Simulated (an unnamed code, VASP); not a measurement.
# Cross-check of SnSe (puckered SnSe, 1 layer) between VASP and the unnamed code, part 2 of 2

Aim: how closely do two programs agree when they are given the same cell, functional and k mesh? Of the first pair: The structure shown is the start of the unnamed-code relaxation below; VASP solves that cell, so the two are compared at the walk's first step.

VASP 6.6.1 and the unnamed code.

So far: The starting structure; the unnamed code: relaxation, PBE; VASP: single point, PBE, start cell, pair 1.

## 3. VASP: single point, PBE, start cell, pair 1 (continued)

Level of this step: PBE; plane waves and PAW (Sn_d, Se) (VASP).

Numbers of over 12 decimals in the logs are rounded to 6 here.

From OUTCAR (step 3):

```text
ion  position               nearest neighbor table
   1  0.060  0.000  0.429-   3 2.72   3 2.72   4 2.74
   2  0.560  0.500  0.571-   4 2.72   4 2.72   3 2.74
   3  0.440  0.500  0.434-   1 2.72   1 2.72   2 2.74
   4  0.940  0.000  0.566-   2 2.72   2 2.72   1 2.74

  LATTYP: Found a simple orthorhombic cell.
 ALAT       =     4.2900000000
 B/A-ratio  =     1.0256410256
 C/A-ratio  =     4.6138927739

 Subroutine GETGRP returns: Found  4 space group operations
 (whereof  2 operations were pure point group operations)

The static configuration has the point symmetry C_1h.
 The point group associated with its full space group is C_2v.

 Found     25 irreducible k-points:

   k-points           NKPTS =     25   k-points in BZ     NKDIM =     25   number of bands    NBANDS=     26

   dimension x,y,z NGX =    30 NGY =   28 NGZ =  140
   dimension x,y,z NGXF=    60 NGYF=   56 NGZF=  280

   ENCUT  =  400.0 eV  29.40 Ry    5.42 a.u.   7.18  7.00 32.28*2*pi/ulx,y,z

   NELECT =      40.0000    total number of electrons

 k-points in reciprocal lattice and weights: Automatic mesh
   0.00000000  0.00000000  0.00000000       0.016
   0.12500000  0.00000000  0.00000000       0.031
   0.25000000  0.00000000  0.00000000       0.031
   0.37500000  0.00000000  0.00000000       0.031
   0.50000000  0.00000000  0.00000000       0.016
   0.00000000  0.12500000  0.00000000       0.031
   0.12500000  0.12500000  0.00000000       0.062
   0.25000000  0.12500000  0.00000000       0.062
   0.37500000  0.12500000  0.00000000       0.062
[...]
0.37500000  0.50000000  0.00000000       0.031
   0.50000000  0.50000000  0.00000000       0.016

 dipolmoment           0.000000      0.000000     -0.000000 electrons x Angstroem

 average (electrostatic) potential at core
       1-108.4436       2-108.4436       3 -59.6758       4 -59.6758

 E-fermi :  -1.1839

 k-point     1 :       0.0000    0.0000    0.0000
  band No.  band energies     occupation
    ...
     16      -5.0395      2.00000
     17      -4.4276      2.00000
     18      -3.9082      2.00000
     19      -3.1675      2.00000
     20      -2.0550      2.00000
     21      -0.1317      0.00000
     22       0.7180      0.00000
     23       1.4896      0.00000
     24       2.2337      0.00000
     25       2.7928      0.00000
    ...

 k-point     2 :       0.1250    0.0000    0.0000
  band No.  band energies     occupation
    ...
     16      -4.9492      2.00000
     17      -4.2681      2.00000
     18      -3.8672      2.00000
     19      -2.9028      2.00000
     20      -2.1631      2.00000
     21      -0.0499      0.00000
     22       0.8661      0.00000
     23       1.0970      0.00000
     24       2.3357      0.00000
     25       2.3420      0.00000
    ...

 k-point     3 :       0.2500    0.0000    0.0000
  band No.  band energies     occupation
    ...
     16      -4.6948      2.00000
     17      -3.9063      2.00000
     18      -3.7861      2.00000
     19      -2.4457      2.00000
     20      -2.3235      2.00000
     21       0.2114      0.00000
     22       0.2115      0.00000
     23       0.9439      0.00000
     24       1.5524      0.00000
     25       2.5018      0.00000
    ...

  Total        2.9308018      2.4712879      0.5782075      0.0000000      0.0000000      0.0000000
  in kB       12.5678871     10.5973963      2.4794739      0.0000000      0.0000000      0.0000000
  external PRESSURE =       8.5482524 kB  Pullay stress =       0.0000000 kB

  energy-cutoff  :      400.00
  volume of cell :      373.62
      direct lattice vectors                 reciprocal lattice vectors
     4.400000000  0.000000000  0.000000000     0.227272727  0.000000000  0.000000000
     0.000000000  4.290000000  0.000000000     0.000000000  0.233100233  0.000000000
     0.000000000  0.000000000 19.793600000     0.000000000  0.000000000  0.050521381

 POSITION                                       TOTAL-FORCE (eV/Angst)
 -----------------------------------------------------------------------------------
      0.26400      0.00000      8.50000        -0.760305      0.000000     -0.199188
      2.46400      2.14500     11.29360        -0.760305      0.000000      0.199188
      1.93600      2.14500      8.60000         0.760305      0.000000     -0.025340
      4.13600      0.00000     11.19360         0.760305      0.000000      0.025340
 -----------------------------------------------------------------------------------
    total drift:                               -0.001893     -0.000000     -0.000005

  FREE ENERGIE OF THE ION-ELECTRON SYSTEM (eV)
  ---------------------------------------------------
  free  energy   TOTEN  =       -16.0870216590 eV

  energy  without entropy=      -16.0870214128  energy(sigma->0) =      -16.08702154

 vacuum level on the upper side and lower side of the slab         2.814         2.814

 total charge
# of ion       s       p       d       tot
------------------------------------------
    1        1.355   0.779   9.991  12.126
    2        1.355   0.779   9.991  12.126
    3        1.472   2.342   0.025   3.839
    4        1.472   2.342   0.025   3.839
--------------------------------------------------
tot          5.654   6.243  20.032  31.929

[... 3 further parts left out ...]
```

## 4. Comparison

Known differences besides the potentials themselves: the data sets hold 60 valence electrons in the unnamed code (on its default PAW (the set named soft_2) files) and 40 in VASP; the cutoff is 420 eV in the unnamed code and 400 eV in VASP. Total energies have different zeros and are not compared.

Forces (eV/Å; atoms numbered as in POSCAR):

```csv
atom,"unnamed code x, y, z","VASP x, y, z"
Sn1,"-0.747, 0.000, -0.185","-0.760, 0.000, -0.199"
Sn2,"-0.747, 0.000, 0.185","-0.760, 0.000, 0.199"
Se3,"0.747, 0.000, -0.015","0.760, 0.000, -0.025"
Se4,"0.747, 0.000, 0.015","0.760, 0.000, 0.025"
```

The forces differ by 11 meV/Å r.m.s., which is 2.4 % of the r.m.s. force of 0.447 eV/Å (both taken over all components). Where the cell holds vacuum, a pressure given here is an average over it and none of the material.

## 5. The unnamed code: relaxation, PBE

This run makes the geometry at which the two programs are then compared.

The structure compared here is the end of the unnamed-code relaxation.

This is the run of step 2 again, met here at its other cell.

## 6. VASP: single point, PBE, cell relaxed in part, pair 2

The same cell, functional, mesh and smearing now go to VASP, with its own data sets.

File INCAR:

```
SYSTEM = SnSe
PREC = Accurate
ENCUT = 500
EDIFF = 1E-06
NELM = 120
ISMEAR = -1
SIGMA = 0.05
LREAL = .FALSE.
ALGO = Normal
GGA = PE
NBANDS = 26
LORBIT = 11
LWAVE = .FALSE.
LCHARG = .FALSE.
ISIF = 2
LDIPOL = .TRUE.
IDIPOL = 3
DIPOL = 0.5 0.5 0.5
LVHAR = .TRUE.
LASPH = .TRUE.
GGA_COMPAT = .FALSE.
EFERMI = MIDGAP
NELMDL = -8
KPAR = 2
```

File POSCAR:

```
SnSe
1.0
    4.4323077312      0.0000000000      0.0000000000
    0.0000000000      4.2757221993      0.0000000000
    0.0000000000      0.0000000000     19.7936000000
Sn Se
2 2
Direct
    0.0295156514      0.0000000000      0.4301937644
    0.5295159099      0.5000000000      0.5698063743
    0.4704835293      0.5000000000      0.4328722490
    0.9704849094      0.0000000000      0.5671276123
```

File KPOINTS:

```
Automatic mesh
0
Gamma
8 8 1
0 0 0
```

Potentials, in the order of the species: Sn_d and Se (PBE family, release 64).

Started as:

```console
$ mpirun -np 2 vasp_std
```

Output:

```text
[... set-up lines as in an earlier step ...]
 entering main loop
       N       E                     dE             d eps       ncg     rms          rms(c)
DAV:   1     0.300349145404E+03    0.30035E+03   -0.17349E+04  1500   0.127E+03
DAV:   2     0.188549901674E+02   -0.28149E+03   -0.27691E+03  1564   0.290E+02
DAV:   3    -0.154148771681E+02   -0.34270E+02   -0.34084E+02  1626   0.118E+02
DAV:   4    -0.167357551871E+02   -0.13209E+01   -0.13149E+01  1476   0.268E+01
[...]
DAV:  23    -0.162658310554E+02   -0.83447E-05   -0.44430E-07  1088   0.173E-03    0.240E-04
DAV:  24    -0.162658325796E+02   -0.15243E-05   -0.67805E-08  1180   0.120E-03    0.133E-04
DAV:  25    -0.162658329537E+02   -0.37409E-06   -0.12541E-08  1026   0.413E-04
   1 F= -.16265833E+02 E0= -.16265832E+02  d E =-.130684E-05
```

From OUTCAR (step 6):

```text
  Total       -0.0277141      0.0746557      0.0841390      0.0000000      0.0000000      0.0000000
  in kB       -0.1183716      0.3188668      0.3593716      0.0000000      0.0000000      0.0000000
  external PRESSURE =       0.1866223 kB  Pullay stress =       0.0000000 kB

 POSITION                                       TOTAL-FORCE (eV/Angst)
 -----------------------------------------------------------------------------------
      0.13082      0.00000      8.51508        -0.007814      0.000000     -0.018737
      2.34698      2.13786     11.27852        -0.007814      0.000000      0.018737
      2.08533      2.13786      8.56810         0.007814      0.000000     -0.021435
      4.30149      0.00000     11.22550         0.007814      0.000000      0.021435
 -----------------------------------------------------------------------------------
    total drift:                               -0.000847      0.000000      0.004218

  FREE ENERGIE OF THE ION-ELECTRON SYSTEM (eV)
  ---------------------------------------------------
  free  energy   TOTEN  =       -16.2658329537 eV

  energy  without entropy=      -16.2658316469  energy(sigma->0) =      -16.26583230

[... 1 part as in an earlier step ...]

[... 2 further parts left out ...]
[key lines of the parts left out:]
E-fermi :  -1.0917
```

## 7. Comparison

What differs besides the data sets and the points named for the pairs above, as far as they apply: the data sets hold 60 valence electrons in the unnamed code (on its default PAW (the set named soft_2) files) and 40 in VASP; the cutoff is 420 eV in the unnamed code and 500 eV in VASP; the unnamed code's pressure holds a Pulay correction, VASP's none. Total energies have different zeros and are not compared.

Both answers:

```csv
quantity,unnamed code,VASP,difference
pressure (GPa),0.01,0.02,-0.01
gap on the k mesh (eV),1.122,1.117,+0.005
```

The largest component of a force difference here is 13 meV/Å. A gap on the mesh is an upper bound, since the band edges may lie between its points. Where the cell holds vacuum, a pressure given here is an average over it and none of the material.

## 8. What came out

- r.m.s. force difference (single point, PBE, start cell, pair 1): 2.4 % of the r.m.s. force
- difference in gap on the k mesh (single point, PBE, cell relaxed in part, pair 2): 0.0045 eV
- r.m.s. force difference (single point, PBE, cell relaxed in part, pair 2): 8.7 meV/Å

In words: The r.m.s. force difference is 2.4 % of the r.m.s. force (single point, PBE, start cell, pair 1), within the 3 % picked in this series as the mark of a large difference. The data sets hold unlike numbers of valence electrons (60 in the unnamed code and 40 in VASP), so part of the differences may come from the potentials. Such differences can come from data sets, numerical settings and the points named under the comparisons, not from the functional's error against experiment.

[Lines on the potential files, build, host, timing and source positions are cut from VASP's logs without a mark.]

[Logs are printed without paths, hosts, clocks, repeated set-up lines and the standing remarks that a program may print on its own settings, such as how far it seeks lower states.]

[Hosts, paths, dates, database ids (printed as entryN), source tags and the programs' standing remarks are cut or masked in the printed files.]

[VASP runs that did not converge can be left out without a line of their own.]
